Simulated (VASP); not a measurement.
Calculation: PBE GGA, VASP's PBE PAW potentials (set 64) (plane waves; VASP).

Input for VASP

**INCAR**
```
SYSTEM = Si slab of Si/Au
PREC = Normal
ENCUT = 350
EDIFF = 1E-5
NELM = 100
ALGO = Normal
LREAL = Auto
LASPH = .TRUE.
ISMEAR = 1
SIGMA = 0.1
GGA = PE
LWAVE = .TRUE.
LCHARG = .FALSE.
NELMIN = 4
LDIPOL = .TRUE.
IDIPOL = 3
DIPOL = 0.5 0.5 0.5
SYMPREC = 1E-4
IBRION = 2
ISIF = 2
NSW = 70
EDIFFG = -0.03
```

KPOINTS:
```
Automatic mesh
0
Gamma
4 4 1
0 0 0
```

File POSCAR:
```
Si slab of Si/Au
1
    7.6805940000     0.0000000000     0.0000000000
   -3.8402970000     6.6515890000     0.0000000000
    0.0000000000     0.0000000000    22.0550760000
Si
24
Direct
  0.3333330000   0.1666670000   0.3756000000
  0.0000000000   0.0000000000   0.3400580000
  0.1666670000   0.3333330000   0.5177710000
  0.3333330000   0.1666670000   0.4822290000
  0.0000000000   0.0000000000   0.6599420000
  0.1666670000   0.3333330000   0.6244000000
  0.3333330000   0.6666670000   0.3756000000
  0.0000000000   0.5000000000   0.3400580000
  0.1666670000   0.8333330000   0.5177710000
  0.3333330000   0.6666670000   0.4822290000
  0.0000000000   0.5000000000   0.6599420000
  0.1666670000   0.8333330000   0.6244000000
  0.8333330000   0.1666670000   0.3756000000
  0.5000000000   0.0000000000   0.3400580000
  0.6666670000   0.3333330000   0.5177710000
  0.8333330000   0.1666670000   0.4822290000
  0.5000000000   0.0000000000   0.6599420000
  0.6666670000   0.3333330000   0.6244000000
  0.8333330000   0.6666670000   0.3756000000
  0.5000000000   0.5000000000   0.3400580000
  0.6666670000   0.8333330000   0.5177710000
  0.8333330000   0.6666670000   0.4822290000
  0.5000000000   0.5000000000   0.6599420000
  0.6666670000   0.8333330000   0.6244000000
```

POTCAR, in this order: Si (PBE.64 set). Program: vasp_std.

Output of the run:

**OSZICAR**
```
       N       E                     dE             d eps       ncg     rms          rms(c)
DAV:   1     0.405771449577E+03    0.40577E+03   -0.26035E+04   488   0.860E+02
DAV:   2    -0.815391548397E+02   -0.48731E+03   -0.47412E+03   664   0.180E+02
DAV:   3    -0.121555476398E+03   -0.40016E+02   -0.38960E+02   595   0.520E+01
DAV:   4    -0.123100483323E+03   -0.15450E+01   -0.15311E+01   736   0.118E+01
DAV:   5    -0.123154772739E+03   -0.54289E-01   -0.54230E-01   736   0.207E+00    0.160E+01
DAV:   6    -0.121064144637E+03    0.20906E+01   -0.26974E+00   571   0.390E+00    0.950E+00
DAV:   7    -0.120329053007E+03    0.73509E+00   -0.23718E+00   568   0.400E+00    0.140E+00
DAV:   8    -0.120332020791E+03   -0.29678E-02   -0.17425E-01   696   0.139E+00    0.662E-01
DAV:   9    -0.120330021077E+03    0.19997E-02   -0.29404E-02   584   0.506E-01    0.276E-01
DAV:  10    -0.120329378990E+03    0.64209E-03   -0.35018E-03   696   0.180E-01    0.167E-01
DAV:  11    -0.120328427635E+03    0.95136E-03   -0.21530E-03   600   0.113E-01    0.570E-02
DAV:  12    -0.120328315127E+03    0.11251E-03   -0.56817E-04   600   0.523E-02    0.403E-02
DAV:  13    -0.120328489703E+03   -0.17458E-03   -0.91940E-04   536   0.735E-02    0.291E-02
DAV:  14    -0.120328644314E+03   -0.15461E-03   -0.86722E-05   616   0.323E-02    0.212E-02
DAV:  15    -0.120328877041E+03   -0.23273E-03   -0.48447E-05   480   0.221E-02    0.132E-02
DAV:  16    -0.120329004071E+03   -0.12703E-03   -0.57866E-05   416   0.149E-02    0.110E-02
DAV:  17    -0.120329175740E+03   -0.17167E-03   -0.20692E-05   400   0.921E-03    0.434E-03
DAV:  18    -0.120329333351E+03   -0.15761E-03   -0.92514E-06   376   0.886E-03    0.610E-03
DAV:  19    -0.120329441791E+03   -0.10844E-03   -0.10157E-05   376   0.546E-03    0.176E-03
DAV:  20    -0.120329469421E+03   -0.27629E-04   -0.11657E-06   336   0.325E-03    0.161E-03
DAV:  21    -0.120329479005E+03   -0.95848E-05   -0.73205E-07   320   0.185E-03
   1 F= -.12032948E+03 E0= -.12033662E+03  d E =-.120329E+03
       N       E                     dE             d eps       ncg     rms          rms(c)
DAV:   1    -0.120530637135E+03   -0.20117E+00   -0.41245E+00   498   0.619E+00    0.835E-01
DAV:   2    -0.120552877672E+03   -0.22241E-01   -0.28033E-01   624   0.161E+00    0.342E-01
DAV:   3    -0.120552255043E+03    0.62263E-03   -0.17334E-02   664   0.401E-01    0.208E-01
DAV:   4    -0.120551985272E+03    0.26977E-03   -0.14039E-03   632   0.127E-01    0.960E-02
DAV:   5    -0.120552076494E+03   -0.91222E-04   -0.50371E-04   640   0.680E-02    0.211E-02
DAV:   6    -0.120552070133E+03    0.63609E-05   -0.67187E-05   544   0.273E-02
   2 F= -.12055207E+03 E0= -.12055721E+03  d E =-.222591E+00
       N       E                     dE             d eps       ncg     rms          rms(c)
DAV:   1    -0.120564721410E+03   -0.12645E-01   -0.36326E-01   493   0.183E+00    0.246E-01
DAV:   2    -0.120566556145E+03   -0.18347E-02   -0.24427E-02   624   0.474E-01    0.942E-02
DAV:   3    -0.120566582701E+03   -0.26555E-04   -0.14955E-03   691   0.117E-01    0.566E-02
DAV:   4    -0.120566595024E+03   -0.12323E-04   -0.88200E-05   616   0.338E-02    0.256E-02
DAV:   5    -0.120566620018E+03   -0.24994E-04   -0.32253E-05   467   0.179E-02    0.501E-03
DAV:   6    -0.120566626805E+03   -0.67871E-05   -0.45812E-06   328   0.786E-03
   3 F= -.12056663E+03 E0= -.12057075E+03  d E =-.237148E+00
       N       E                     dE             d eps       ncg     rms          rms(c)
DAV:   1    -0.120566844435E+03   -0.22442E-03   -0.75101E-03   503   0.262E-01    0.345E-02
DAV:   2    -0.120566885364E+03   -0.40930E-04   -0.49980E-04   624   0.680E-02    0.132E-02
DAV:   3    -0.120566890098E+03   -0.47332E-05   -0.26081E-05   424   0.168E-02    0.768E-03
DAV:   4    -0.120566896553E+03   -0.64553E-05   -0.50237E-06   312   0.840E-03
   4 F= -.12056690E+03 E0= -.12057087E+03  d E =-.237418E+00
       N       E                     dE             d eps       ncg     rms          rms(c)
DAV:   1    -0.120579583585E+03   -0.12693E-01   -0.13911E-01   541   0.129E+00    0.201E-01
DAV:   2    -0.120579994041E+03   -0.41046E-03   -0.11533E-02   656   0.330E-01    0.821E-02
DAV:   3    -0.120580003328E+03   -0.92869E-05   -0.60692E-04   590   0.824E-02    0.409E-02
DAV:   4    -0.120579987330E+03    0.15998E-04   -0.65876E-05   584   0.259E-02    0.194E-02
DAV:   5    -0.120579985429E+03    0.19010E-05   -0.14417E-05   369   0.155E-02
   5 F= -.12057999E+03 E0= -.12058431E+03  d E =-.130889E-01
       N       E                     dE             d eps       ncg     rms          rms(c)
DAV:   1    -0.120582046793E+03   -0.20595E-02   -0.13749E-01   556   0.128E+00    0.202E-01
DAV:   2    -0.120582483011E+03   -0.43622E-03   -0.11504E-02   656   0.329E-01    0.804E-02
DAV:   3    -0.120582492337E+03   -0.93258E-05   -0.58639E-04   590   0.808E-02    0.408E-02
DAV:   4    -0.120582475664E+03    0.16673E-04   -0.63200E-05   584   0.253E-02    0.194E-02
DAV:   5    -0.120582473612E+03    0.20522E-05   -0.14941E-05   369   0.155E-02
   6 F= -.12058247E+03 E0= -.12058709E+03  d E =-.155771E-01
       N       E                     dE             d eps       ncg     rms          rms(c)
DAV:   1    -0.120582881160E+03   -0.40550E-03   -0.10768E-02   525   0.360E-01    0.566E-02
DAV:   2    -0.120582912569E+03   -0.31409E-04   -0.87092E-04   656   0.912E-02    0.235E-02
DAV:   3    -0.120582912934E+03   -0.36511E-06   -0.47494E-05   488   0.233E-02    0.113E-02
DAV:   4    -0.120582912014E+03    0.91998E-06   -0.52643E-06   342   0.895E-03
   7 F= -.12058291E+03 E0= -.12058745E+03  d E =-.160155E-01
       N       E                     dE             d eps       ncg     rms          rms(c)
DAV:   1    -0.120583553979E+03   -0.64104E-03   -0.11957E-02   488   0.299E-01    0.330E-02
DAV:   2    -0.120583616899E+03   -0.62920E-04   -0.72674E-04   592   0.884E-02    0.170E-02
DAV:   3    -0.120583613538E+03    0.33609E-05   -0.31933E-05   457   0.205E-02    0.130E-02
DAV:   4    -0.120583612481E+03    0.10569E-05   -0.80934E-06   274   0.963E-03
   8 F= -.12058361E+03 E0= -.12058808E+03  d E =-.700467E-03
       N       E                     dE             d eps       ncg     rms          rms(c)
DAV:   1    -0.120584568522E+03   -0.95498E-03   -0.10718E-01   488   0.897E-01    0.102E-01
DAV:   2    -0.120585147729E+03   -0.57921E-03   -0.65716E-03   592   0.265E-01    0.507E-02
DAV:   3    -0.120585119052E+03    0.28677E-04   -0.32091E-04   686   0.623E-02    0.407E-02
DAV:   4    -0.120585113326E+03    0.57256E-05   -0.42606E-05   536   0.197E-02
   9 F= -.12058511E+03 E0= -.12058938E+03  d E =-.220131E-02
```

OUTCAR:
```
------------------------ aborting loop because EDIFF is reached ----------------------------------------
  FORCE on cell =-STRESS in cart. coord.  units (eV):
  Direction    XX          YY          ZZ          XY          YZ          ZX
  --------------------------------------------------------------------------------------
  Total        4.2246446      4.2246439      0.4325974      0.0000000      0.0000000     -0.0000000
  in kB        6.0071985      6.0071976      0.6151283      0.0000000      0.0000000     -0.0000000
  external PRESSURE =       4.2098415 kB  Pullay stress =       0.0000000 kB
  volume of cell :     1126.75
      direct lattice vectors                 reciprocal lattice vectors
     7.680594000  0.000000000  0.000000000     0.130198263  0.075170008  0.000000000
    -3.840297000  6.651589000  0.000000000     0.000000000  0.150340016  0.000000000
     0.000000000  0.000000000 22.055076000     0.000000000  0.000000000  0.045341036
 POSITION                                       TOTAL-FORCE (eV/Angst)
 -----------------------------------------------------------------------------------
      1.92014      1.10860      8.21682         0.000000     -0.000000     -0.005811
     -0.00000      0.00000      7.52156         0.000000     -0.000000     -0.022859
      0.00000      2.21719     11.41011         0.000000      0.000000      0.002867
      1.92014      1.10860     10.64497        -0.000000     -0.000000     -0.002867
     -3.84030      6.65159     14.53351        -0.000000      0.000000      0.022859
      0.00000      2.21719     13.83826        -0.000000      0.000000      0.005811
     -0.00000      4.43439      8.21682         0.000000     -0.000000     -0.005811
     -1.92015      3.32579      7.52156         0.000000     -0.000000     -0.022859
     -1.92014      5.54299     11.41011         0.000000      0.000000      0.002867
     -0.00000      4.43439     10.64497        -0.000000     -0.000000     -0.002867
     -1.92015      3.32579     14.53351         0.000000      0.000000      0.022859
     -1.92014      5.54299     13.83826        -0.000000      0.000000      0.005811
      5.76044      1.10860      8.21682         0.000000      0.000000     -0.005811
      3.84030      0.00000      7.52156         0.000000     -0.000000     -0.022859
      3.84030      2.21719     11.41011         0.000000      0.000000      0.002867
      5.76044      1.10860     10.64497        -0.000000      0.000000     -0.002867
      0.00000      6.65159     14.53351        -0.000000      0.000000      0.022859
      3.84030      2.21719     13.83826         0.000000      0.000000      0.005811
      3.84029      4.43439      8.21682         0.000000     -0.000000     -0.005811
      1.92015      3.32579      7.52156         0.000000     -0.000000     -0.022859
      1.92015      5.54299     11.41011         0.000000     -0.000000      0.002867
      3.84029      4.43439     10.64497        -0.000000      0.000000     -0.002867
      1.92015      3.32579     14.53351        -0.000000      0.000000      0.022859
      1.92015      5.54299     13.83826        -0.000000     -0.000000      0.005811
 -----------------------------------------------------------------------------------
    total drift:                               -0.000000     -0.000000      0.000000
  FREE ENERGIE OF THE ION-ELECTRON SYSTEM (eV)
  ---------------------------------------------------
  free  energy   TOTEN  =      -120.5851133262 eV

  energy  without entropy=     -120.5979243705  energy(sigma->0) =     -120.58938367

 reached required accuracy - stopping structural energy minimisation
```
(Selected blocks of OUTCAR.)

File CONTCAR:
```
Si slab of Si/Au
   1.00000000000000
     7.6805940000000001    0.0000000000000000    0.0000000000000000
    -3.8402970000000001    6.6515890000000004    0.0000000000000000
     0.0000000000000000    0.0000000000000000   22.0550759999999997
  Si
    24
Direct
     0.3333330000000032    0.1666669999999968    0.3725590607980397
     0.0000000000000000    0.0000000000000000    0.3410355249842356
     0.1666669999999968    0.3333330000000032    0.5173461236198167
     0.3333330000000032    0.1666669999999968    0.4826538763801835
     0.0000000000000000    1.0000000000000000    0.6589644750157645
     0.1666669999999968    0.3333330000000032    0.6274409392019605
     0.3333330000000032    0.6666669999999968    0.3725590607980397
     0.0000000000000000    0.5000000000000000    0.3410355249842356
     0.1666669999999968    0.8333330000000032    0.5173461236198167
     0.3333330000000032    0.6666669999999968    0.4826538763801835
     0.0000000000000000    0.5000000000000000    0.6589644750157645
     0.1666669999999968    0.8333330000000032    0.6274409392019605
     0.8333330000000032    0.1666669999999968    0.3725590607980397
     0.5000000000000000    0.0000000000000000    0.3410355249842356
     0.6666669999999968    0.3333330000000032    0.5173461236198167
     0.8333330000000032    0.1666669999999968    0.4826538763801835
     0.5000000000000000    1.0000000000000000    0.6589644750157645
     0.6666669999999968    0.3333330000000032    0.6274409392019605
     0.8333330000000032    0.6666669999999968    0.3725590607980397
     0.5000000000000000    0.5000000000000000    0.3410355249842356
     0.6666669999999968    0.8333330000000032    0.5173461236198167
     0.8333330000000032    0.6666669999999968    0.4826538763801835
     0.5000000000000000    0.5000000000000000    0.6589644750157645
     0.6666669999999968    0.8333330000000032    0.6274409392019605
```

The cell is a thin slab with vacuum, built from Si (diamond), with bare surfaces whose dangling bonds are not capped. The symmetric start keeps these surfaces unreconstructed, the cell is held fixed and the run has no spin polarisation, so the relaxed structure is not the ground state of a real clean Si surface.
